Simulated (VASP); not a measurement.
# RuCl₃ (space group P6_3/mcm): computed properties

Level of theory: r2SCAN meta-GGA, VASP's PBE PAW potentials (set 64) (plane waves; VASP 6.6.1).

For RuCl$_{3}$, the space group is P6_3/mcm (193) and the cell comes out as a = b = 6.1579 Å, c = 5.6733 Å, α = β = 90.00°, γ = 120.00°. The volume per atom comes out as 23.29 Å^3/atom, the band gap (over mesh and band path) is none (metal, semimetal or under 0.01 eV) and the density comes out as 3.70 g/cm³.

```xyz
8
Lattice="6.1579 0.0000 0.0000 -3.0790 5.3329 0.0000 0.0000 0.0000 5.6733" Properties=species:S:1:pos:R:3 pbc="T T T"
Cl     1.8800     0.0000     1.4183
Cl     0.9400     1.6281     4.2550
Cl    -0.9400     1.6281     1.4183
Cl     4.2780     0.0000     4.2550
Cl     2.1390     3.7048     1.4183
Cl    -2.1390     3.7048     4.2550
Ru     0.0000     0.0000     0.0000
Ru     0.0000     0.0000     2.8367
```

The structure comes from a measured RuCl3 entry (P6_3/mcm) of the Crystallography Open Database, whose conditions weren't checked. It was relaxed first. Symmetry was kept, so distortions that lower it, such as pairing of the Ru atoms along the chains, aren't found. No magnetic moments were set, though Ru(III) has an open d shell. The missing gap therefore holds for this state only: magnetic order or Ru pairing could open one.
